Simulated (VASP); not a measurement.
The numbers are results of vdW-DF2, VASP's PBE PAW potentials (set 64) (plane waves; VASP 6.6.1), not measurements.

Input for VASP

**POSCAR**
```
NbN
1
    0.0000000000     2.1950000000     2.1950000000
    2.1950000000     0.0000000000     2.1950000000
    2.1950000000     2.1950000000     0.0000000000
Nb N
1 1
Direct
  0.0000000000   0.0000000000   0.0000000000
  0.5000000000   0.5000000000   0.5000000000
```

File KPOINTS:
```
Automatic mesh
0
Gamma
13 13 13
0 0 0
```

INCAR:
```
! general
SYSTEM  =NbN
PREC    =Accurate
ENCUT   =520
LREAL   =.FALSE.
LASPH   =.TRUE.

! electronic loop
EDIFF   =1E-6
NELM    =100
ALGO    =Normal
LMAXMIX =4

! smearing
ISMEAR  =1
SIGMA   =0.1

! functional
GGA     =ML
LUSE_VDW=.TRUE.
AGGAC   =0.0
ZAB_VDW =-1.8867

! ions
IBRION  =2
NSW     =60
ISIF    =3
EDIFFG  =-0.01

! output
LWAVE   =.FALSE.
LCHARG  =.FALSE.
```

POTCAR, in this order: Nb_sv N (PBE.64 set). Program: vasp_std.

Output of the run:

**OSZICAR**
```
       N       E                     dE             d eps       ncg     rms          rms(c)
DAV:   1     0.174533582482E+03    0.17453E+03   -0.10573E+04  2184   0.147E+03
DAV:   2    -0.910280465573E+01   -0.18364E+03   -0.17715E+03  2562   0.505E+02
DAV:   3    -0.186230018973E+02   -0.95202E+01   -0.90489E+01  3100   0.977E+01
DAV:   4    -0.191607594376E+02   -0.53776E+00   -0.53657E+00  3222   0.228E+01
DAV:   5    -0.191771110344E+02   -0.16352E-01   -0.16342E-01  3235   0.327E+00    0.142E+01
DAV:   6    -0.148811134540E+02    0.42960E+01   -0.21109E+01  3399   0.432E+01    0.495E+00
DAV:   7    -0.146989503148E+02    0.18216E+00   -0.12626E+00  3291   0.130E+01    0.294E+00
DAV:   8    -0.147055466878E+02   -0.65964E-02   -0.17601E-01  3436   0.483E+00    0.113E+00
DAV:   9    -0.147009020958E+02    0.46446E-02   -0.21821E-02  3168   0.177E+00    0.370E-01
DAV:  10    -0.147018863776E+02   -0.98428E-03   -0.25650E-03  2907   0.624E-01    0.200E-01
DAV:  11    -0.147017655351E+02    0.12084E-03   -0.67107E-04  2994   0.296E-01    0.285E-02
DAV:  12    -0.147017767251E+02   -0.11190E-04   -0.41257E-05  2783   0.686E-02    0.533E-03
DAV:  13    -0.147017775010E+02   -0.77596E-06   -0.47834E-06  2922   0.233E-02
   1 F= -.14701778E+02 E0= -.14701824E+02  d E =-.147018E+02
       N       E                     dE             d eps       ncg     rms          rms(c)
DAV:   1    -0.219565388004E+02   -0.72548E+01   -0.26964E+02  2494   0.230E+02    0.159E+01
DAV:   2    -0.164257058610E+02    0.55308E+01   -0.34162E+01  3446   0.725E+01    0.115E+01
DAV:   3    -0.145236744825E+02    0.19020E+01   -0.63323E+00  2903   0.194E+01    0.500E+00
DAV:   4    -0.142713432216E+02    0.25233E+00   -0.28389E+00  3562   0.186E+01    0.182E+00
DAV:   5    -0.143271851433E+02   -0.55842E-01   -0.18996E-01  2948   0.355E+00    0.104E+00
DAV:   6    -0.144011996086E+02   -0.74014E-01   -0.15426E-01  4066   0.225E+00    0.674E-01
DAV:   7    -0.144090518589E+02   -0.78523E-02   -0.98407E-03  3422   0.104E+00    0.210E-01
DAV:   8    -0.144107921143E+02   -0.17403E-02   -0.54329E-03  3268   0.555E-01    0.375E-02
DAV:   9    -0.144108469751E+02   -0.54861E-04   -0.61057E-04  2883   0.234E-01    0.207E-02
DAV:  10    -0.144108581709E+02   -0.11196E-04   -0.97035E-05  4032   0.568E-02    0.103E-02
DAV:  11    -0.144108590534E+02   -0.88251E-06   -0.32920E-06  2262   0.220E-02
   2 F= -.14410859E+02 E0= -.14410906E+02  d E =0.290918E+00
       N       E                     dE             d eps       ncg     rms          rms(c)
DAV:   1    -0.185009837535E+02   -0.40901E+01   -0.11856E+02  2219   0.150E+02    0.155E+01
DAV:   2    -0.152587440731E+02    0.32422E+01   -0.69354E+00  2613   0.367E+01    0.520E+00
DAV:   3    -0.147458523208E+02    0.51289E+00   -0.40634E+00  3640   0.198E+01    0.310E+00
DAV:   4    -0.148057330891E+02   -0.59881E-01   -0.85105E-02  2836   0.359E+00    0.144E+00
DAV:   5    -0.148515141954E+02   -0.45781E-01   -0.16872E-01  3683   0.293E+00    0.550E-01
DAV:   6    -0.148523654745E+02   -0.85128E-03   -0.46634E-03  2780   0.686E-01    0.386E-01
DAV:   7    -0.148506084154E+02    0.17571E-02   -0.23533E-03  3851   0.436E-01    0.111E-01
DAV:   8    -0.148505664969E+02    0.41919E-04   -0.26314E-04  3553   0.187E-01    0.226E-02
DAV:   9    -0.148505674181E+02   -0.92119E-06   -0.14309E-05  2689   0.418E-02    0.469E-03
DAV:  10    -0.148505672660E+02    0.15205E-06   -0.20299E-06  2193   0.135E-02
   3 F= -.14850567E+02 E0= -.14850683E+02  d E =-.148790E+00
       N       E                     dE             d eps       ncg     rms          rms(c)
DAV:   1    -0.148530632886E+02   -0.24959E-02   -0.72969E-02  2329   0.386E+00    0.348E-01
DAV:   2    -0.148512315764E+02    0.18317E-02   -0.52061E-03  2700   0.102E+00    0.131E-01
DAV:   3    -0.148508737116E+02    0.35786E-03   -0.19168E-03  3766   0.441E-01    0.539E-02
DAV:   4    -0.148509029203E+02   -0.29209E-04   -0.71071E-05  4004   0.717E-02    0.382E-02
DAV:   5    -0.148509219373E+02   -0.19017E-04   -0.10825E-05  3566   0.254E-02    0.221E-02
DAV:   6    -0.148509420338E+02   -0.20097E-04   -0.37035E-05  3710   0.434E-02    0.580E-03
DAV:   7    -0.148509419326E+02    0.10126E-06   -0.10689E-06  1885   0.125E-02
   4 F= -.14850942E+02 E0= -.14851056E+02  d E =-.149164E+00
```

### OUTCAR
```
------------------------ aborting loop because EDIFF is reached ----------------------------------------
  FORCE on cell =-STRESS in cart. coord.  units (eV):
  Direction    XX          YY          ZZ          XY          YZ          ZX
  --------------------------------------------------------------------------------------
  Total       -0.0191883     -0.0191883     -0.0191883     -0.0000000      0.0000000      0.0000000
  in kB       -1.3328972     -1.3328972     -1.3328972     -0.0000000      0.0000000      0.0000000
  external PRESSURE =      -1.3328972 kB  Pullay stress =       0.0000000 kB
  volume of cell :       23.06
      direct lattice vectors                 reciprocal lattice vectors
     0.000000000  2.259298634  2.259298634    -0.221307618  0.221307618  0.221307618
     2.259298634  0.000000000  2.259298634     0.221307618 -0.221307618  0.221307618
     2.259298634  2.259298634  0.000000000     0.221307618  0.221307618 -0.221307618
  FREE ENERGIE OF THE ION-ELECTRON SYSTEM (eV)
  ---------------------------------------------------
  free  energy   TOTEN  =       -14.8509419326 eV

  energy  without entropy=      -14.8512851634  energy(sigma->0) =      -14.85105634

 reached required accuracy - stopping structural energy minimisation
```
(Selected blocks of OUTCAR.)

**CONTCAR**
```
NbN
   1.00000000000000
     0.0000000000000000    2.2592986343030095    2.2592986343030095
     2.2592986343030095    0.0000000000000000    2.2592986343030095
     2.2592986343030095    2.2592986343030095    0.0000000000000000
  Nb              N
     1     1
Direct
     0.0000000000000000    0.0000000000000000    0.0000000000000000
     0.5000000000000000    0.5000000000000000    0.5000000000000000
```

### OUTCAR
```
 val. band max:       12.8668435757   @ k =  -0.3077   0.0769   0.0000

 cond. band min:      12.8809368645   @ k =   0.0769   0.0769   0.0000


 Fermi energy:        12.8698273544

 k-point     1 :       0.0000    0.0000    0.0000
  band No.  band energies     occupation
      1     -43.8789      2.00000
      2     -19.5316      2.00000
      3     -19.5316      2.00000
      4     -19.5316      2.00000
      5      -4.0974      2.00000
      6       9.7615      2.00000
      7       9.7615      2.00000
      8       9.7615      2.00000
      9      11.0817      2.00000
     10      11.0817      2.00000
     11      11.0817      2.00000
     12      12.8077      1.85848
     13      12.8077      1.85845

 k-point     2 :       0.0769    0.0000    0.0000
  band No.  band energies     occupation
      1     -43.8739      2.00000
      2     -19.5766      2.00000
      3     -19.5356      2.00000
      4     -19.5356      2.00000
      5      -3.9934      2.00000
      6       9.1662      2.00000
      7       9.3194      2.00000
      8       9.3194      2.00000
      9      11.2654      2.00000
     10      11.2654      2.00000
     11      11.3838      2.00000
     12      13.3121     -0.00000
     13      13.3121     -0.00000

 k-point     3 :       0.1538    0.0000    0.0000
  band No.  band energies     occupation
      1     -43.8600      2.00000
      2     -19.6993      2.00000
      3     -19.5468      2.00000
      4     -19.5468      2.00000
      5      -3.7001      2.00000
      6       8.0602      2.00000
      7       8.5164      2.00000
      8       8.5164      2.00000
      9      11.6682      2.00000
     10      11.6682      2.00000
     11      11.8170      2.00000
     12      14.4241     -0.00000
     13      14.4241     -0.00000

 k-point     4 :       0.2308    0.0000    0.0000
  band No.  band energies     occupation
      1     -43.8402      2.00000
      2     -19.8680      2.00000
      3     -19.5624      2.00000
...
```

Energy and stress use the plane-wave basis of the starting cell.

The compound is NbN in the rock salt structure, the cubic δ form, which competes with hexagonal ones. This run relaxes it. Symmetry was kept, so distortions that lower it aren't found. VASP warned that the highest band is occupied, so more bands are needed.
